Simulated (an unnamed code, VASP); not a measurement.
# Hf8F (F/Hf(0001)) in two plane-wave programs

Wanted: the spread between two codes on one cell, functional and k mesh. Of the first pair: The structure shown is the start of the unnamed-code relaxation below; VASP solves that cell, so the two are compared at the walk's first step.

Method: plane waves, with VASP 6.6.1 beside it; PBE, in the unnamed code.

## Step 1: Starting point

The cell holds 18 atoms: 16 Hf and 2 F. Its edges and angles: a = 6.400 Å, b = 6.400 Å, c = 27.066 Å, α = 90.0°, β = 90.0°, γ = 60.0°. Vacuum lies along c.

## Step 2: unnamed code: relaxation, PBE

The unnamed code runs on its default PAW (the set named soft_2) files.

The two programs are compared at the cell with which this relaxation starts, whose forces are those of its first step.

input.yaml

```yaml
crystal:
  lattice:
    - [6.4, 0.0, 0.0]
    - [3.2, 5.5425625842, 0.0]
    - [0.0, 0.0, 27.0657541454]
  atoms:
    - { symbol: Hf, position: [0.3333333333, 0.3333333333, 0.3325235259] }
    - { symbol: Hf, position: [0.0, 0.0, 0.4260439202] }
    - { symbol: Hf, position: [0.3333333333, 0.3333333333, 0.5235696736] }
    - { symbol: Hf, position: [0.0, 0.0, 0.6114818104] }
    - { symbol: Hf, position: [0.3333333333, 0.8333333333, 0.3325235259] }
    - { symbol: Hf, position: [0.0, 0.5, 0.4260439202] }
    - { symbol: Hf, position: [0.3333333333, 0.8333333333, 0.5235696736] }
    - { symbol: Hf, position: [0.0, 0.5, 0.6114818104] }
    - { symbol: Hf, position: [0.8333333333, 0.3333333333, 0.3325235259] }
    - { symbol: Hf, position: [0.5, 0.0, 0.4260439202] }
    - { symbol: Hf, position: [0.8333333333, 0.3333333333, 0.5235696736] }
    - { symbol: Hf, position: [0.5, 0.0, 0.6114818104] }
    - { symbol: Hf, position: [0.8333333333, 0.8333333333, 0.3325235259] }
    - { symbol: Hf, position: [0.5, 0.5, 0.4260439202] }
    - { symbol: Hf, position: [0.8333333333, 0.8333333333, 0.5235696736] }
    - { symbol: Hf, position: [0.5, 0.5, 0.6114818104] }
    - { symbol: F, position: [0.1666666667, 0.1666666667, 0.6674764741] }
    - { symbol: F, position: [0.6666666667, 0.1666666667, 0.6674764741] }
kpoints:
  mp_grid: { grid: [6, 6, 1] }
hamiltonian:
  xc: pbe
scf:
  occupations: { method: fermi_dirac, width: 0.1 }
  convergence: { dr2_threshold: 1.0e-08 }
efield:
  axis: 3
  dipole_correction: true
  ramp_position: 0.97
  ramp_width: 0.06
relax:
  f_tol: 0.02
  max_steps: 60
  constraints: [{ sites: [0, 1, 4, 5, 8, 9, 12, 13] }]
output:
  dos: { projected: true, e_range: [-8, 4] }
  write_potential: true
  write_density: true
  volumetric_format: npy
  elf: true
```

Launch:

```console
$ dft run input.yaml --threads 4 --pin off --max-ram 16384MiB --backend cpu --events-out ev --progress --plain --runs-dir out
```

Numbers of over 12 decimals in the logs are rounded to 6 here.

Log:

```text
Engine: dft, aarch64-unknown-linux-gnu
Pseudopotentials: kind: paw
Pseudopotential: Hf, paw, valence charge 26, recommended cutoff 420 eV (normal), Hf.paw
Pseudopotential: F, paw, valence charge 7, recommended cutoff 420 eV (normal), F.paw
Functional definition: PBE
  parameter kappa = 0.804
  parameter beta = 0.066725
  exchange = pbe_x(kappa = kappa, mu = beta*pi^2/3)
  correlation = pbe_c(beta = beta)
Crystal: 18 atoms, lattice volume = 960.087 Å³
Basis set: ecut = 420 eV, 18871 PW (Γ), exchange–correlation on 90×90×384 points (8 copies of the dense FFT grid, shifted against one another)
Bands: 258, of which v1, the nominal top of the filled ones, is band 215 counted from 1 (214 counted from 0)
Symmetry: 4 space group operations
Space group: Pm (ITA 6), of the structure as read, at distance tolerance 9.9e-5 Å
k-points: 13 of 36 (time reversal used)
Non-local potential: Hf, projectors of the file, l = 0: 3, l = 1: 2, l = 2: 2, l = 3: 3
Non-local potential: F, projectors of the file, l = 0: 2, l = 1: 2, l = 2: 1
PAW form: soft (Blöchl's): semilocal exchange-correlation on the pseudo side does not see the compensation charge
PAW one-centre angular grid: Hf, 590 points (default); XC on 64 Gauss nodes
PAW one-centre angular grid: F, 110 points (default); XC on 64 Gauss nodes
Initial density: superposition of atomic densities (neutral atoms: chi_scale 0, normalization atom), corrected by the library's trained network
Initial wavefunctions: pseudopotential atomic-orbital guess
Functional: x = pbe(κ = 0.804, μ = 0.219515), c = pbe(β = 0.066725)
SCF iter   1: F=—  HF=-253155.769890 eV  |F-HF|=—  |Δ(HF+E_count)|=         —  Δρ=5.76e-3  dr2=7.25e0  ethr=1.77e-3  p=0.015 e·Å  D=2.81e-3 V/Å  ΔV_dip=-0.08 eV  dr2_dipole=1.55e0  V_vac-E_F(+/−)=4.37/4.45 eV  ⟨swp⟩=5.8  Hψ=10769  notcnv=0  defer=40
efield: sawtooth ramp at fractional position 0.9700 (set: `efield.ramp_position`, or a place that a band, a saddle search or an elastic batch's reference lends), width 0.0600; the density the first Hamiltonian is built on has a dipole p = 0.015 e·Å; the dipole correction subtracts the counter field D = 2.81e-3 V/Å, which shifts the + side's vacuum level by -0.08 eV against the − side's; the planar-averaged density in the ramp window peaks in size at 2.4e-5 e/Å³
preconditioner: auto → LDOS  [metal: Δε(μ)=0.020 eV  Ē_g=16.952 eV  σ=0.100 eV  W_gap=0.05  n_scr=242 (ndim 8)  ℏωp=23.9 eV  f_vac=0.570  D(μ)=21.18/eV (n_scr^D=124)  β→1.0]
SCF iter   2: F=—  HF=-253155.630185 eV  |F-HF|=—  |Δ(HF+E_count)|=   1.40e-1  Δρ=2.32e-3  dr2=1.87e-1  ethr=1.69e-3  p=-0.004 e·Å  D=-8.17e-4 V/Å  ΔV_dip=0.02 eV  dr2_dipole=1.26e-7  V_vac-E_F(+/−)=4.37/4.35 eV  ⟨swp⟩=2.0  Hψ=4184  notcnv=0  defer=99
SCF iter   3: F=—  HF=-253155.621331 eV  |F-HF|=—  |Δ(HF+E_count)|=   8.85e-3  Δρ=1.60e-3  dr2=6.33e-2  ethr=4.35e-5  p=0.001 e·Å  D=1.22e-4 V/Å  ΔV_dip=-0.00 eV  dr2_dipole=5.92e-3  V_vac-E_F(+/−)=4.37/4.38 eV  ⟨swp⟩=2.8  Hψ=6333  notcnv=0  defer=99
SCF iter   4: F=—  HF=-253155.615306 eV  |F-HF|=—  |Δ(HF+E_count)|=   6.03e-3  Δρ=2.61e-4  dr2=4.13e-3  ethr=1.47e-5  p=0.002 e·Å  D=4.46e-4 V/Å  ΔV_dip=-0.01 eV  dr2_dipole=3.52e-4  V_vac-E_F(+/−)=4.36/4.37 eV  ⟨swp⟩=2.0  Hψ=5667  notcnv=0  defer=92
SCF iter   5: F=—  HF=-253155.615532 eV  |F-HF|=—  |Δ(HF+E_count)|=   2.26e-4  Δρ=1.56e-4  dr2=3.75e-4  ethr=9.61e-7  p=0.005 e·Å  D=1.01e-3 V/Å  ΔV_dip=-0.03 eV  dr2_dipole=3.23e-5  V_vac-E_F(+/−)=4.34/4.37 eV  ⟨swp⟩=2.0  Hψ=5859  notcnv=0  defer=92
SCF iter   6: F=—  HF=-253155.615532 eV  |F-HF|=—  |Δ(HF+E_count)|=   6.25e-7  Δρ=4.88e-5  dr2=4.81e-5  ethr=8.72e-8  p=0.007 e·Å  D=1.24e-3 V/Å  ΔV_dip=-0.03 eV  dr2_dipole=1.41e-5  V_vac-E_F(+/−)=4.34/4.37 eV  ⟨swp⟩=2.8  Hψ=5961  notcnv=0  defer=92
SCF iter   7: F=—  HF=-253155.615437 eV  |F-HF|=—  |Δ(HF+E_count)|=   9.58e-5  Δρ=1.74e-5  dr2=6.20e-6  ethr=1.12e-8  p=0.007 e·Å  D=1.41e-3 V/Å  ΔV_dip=-0.04 eV  dr2_dipole=2.32e-8  V_vac-E_F(+/−)=4.33/4.37 eV  ⟨swp⟩=2.1  Hψ=5489  notcnv=0  defer=92
SCF iter   8: F=—  HF=-253155.615463 eV  |F-HF|=—  |Δ(HF+E_count)|=   2.61e-5  Δρ=7.80e-6  dr2=1.27e-6  ethr=1.44e-9  p=0.008 e·Å  D=1.50e-3 V/Å  ΔV_dip=-0.04 eV  dr2_dipole=5.49e-7  V_vac-E_F(+/−)=4.33/4.37 eV  ⟨swp⟩=2.5  Hψ=6432  notcnv=0  defer=92
SCF iter   9: F=—  HF=-253155.615463 eV  |F-HF|=—  |Δ(HF+E_count)|=   2.14e-7  Δρ=2.53e-6  dr2=1.31e-7  ethr=2.96e-10  p=0.008 e·Å  D=1.54e-3 V/Å  ΔV_dip=-0.04 eV  dr2_dipole=1.23e-8  V_vac-E_F(+/−)=4.33/4.37 eV  ⟨swp⟩=2.1  Hψ=5752  notcnv=0  defer=92
SCF iter  10: F=—  HF=-253155.615463 eV  |F-HF|=—  |Δ(HF+E_count)|=   1.25e-7  Δρ=1.32e-6  dr2=4.33e-8  ethr=3.04e-11  p=0.008 e·Å  D=1.57e-3 V/Å  ΔV_dip=-0.04 eV  dr2_dipole=3.38e-11  V_vac-E_F(+/−)=4.33/4.37 eV  ⟨swp⟩=2.2  Hψ=6286  notcnv=0  defer=92
[...]
k-point 2: bands = [... 211 lower, 4.9239, 4.9960, 5.0716, 5.1390, 5.1681, 5.3633, 5.3682, 5.4874, ... 39 higher]
  k-point 12: bands = [... 211 lower, 4.6213, 4.7391, 4.7702, 4.9159, 4.9215, 5.0467, 5.1213, 5.2401, ... 39 higher]
--- Relaxed structure (6 steps of the walk, 5 accepted, 0 SCFs on fresh bases) ---
  F+E_penalty+E_count = -253156.07407006 eV   max|allowed force component| = 1.042e-2 eV/Å
  atoms:
    - { symbol: Hf, position: [0.333333, 0.333333, 0.3325235259] }
    - { symbol: Hf, position: [-4.895775143276421e-17, 0.0, 0.4260439202] }
    - { symbol: Hf, position: [0.335230, 0.329540, 0.524786] }
    - { symbol: Hf, position: [0.00534883, -0.010698, 0.613344] }
    - { symbol: Hf, position: [0.33333333335, 0.8333333333, 0.3325235259] }
    - { symbol: Hf, position: [0.0, 0.500000, 0.4260439202] }
    - { symbol: Hf, position: [0.330443, 0.839115, 0.522848] }
    - { symbol: Hf, position: [-0.00472976, 0.509460, 0.611275] }
    - { symbol: Hf, position: [0.833333, 0.333333, 0.3325235259] }
    - { symbol: Hf, position: [0.500000, 0.0, 0.4260439202] }
    - { symbol: Hf, position: [0.835230, 0.329540, 0.524786] }
    - { symbol: Hf, position: [0.505349, -0.010698, 0.613344] }
    - { symbol: Hf, position: [0.833333, 0.8333333333, 0.3325235259] }
    - { symbol: Hf, position: [0.5, 0.500000, 0.4260439202] }
    - { symbol: Hf, position: [0.830443, 0.839115, 0.522848] }
    - { symbol: Hf, position: [0.495270, 0.509460, 0.611275] }
    - { symbol: F, position: [0.156839, 0.186322, 0.659364] }
    - { symbol: F, position: [0.656839, 0.186322, 0.659364] }
```

It took 16 min on 4 threads of Arm Neoverse V1, shared host; peak memory 6.3 GiB.

In the SCF lines HF is the Harris–Foulkes energy and dr2 the Hartree energy of the density residual, in eV; the loop may stop once dr2 is under the threshold and the program's other checks hold. Hψ counts applications of the Hamiltonian.

(Part 1 of 3 ends here.)

[Lines on the potential files, build, host, timing and source positions are cut from VASP's logs without a mark.]

[Logs are printed without paths, hosts, clocks, repeated set-up lines and the standing remarks that a program may print on its own settings, such as how far it seeks lower states.]

[Hosts, paths, dates, database ids (printed as entryN), source tags and the programs' standing remarks are cut or masked in the printed files.]

[VASP runs that did not converge can be left out without a line of their own.]
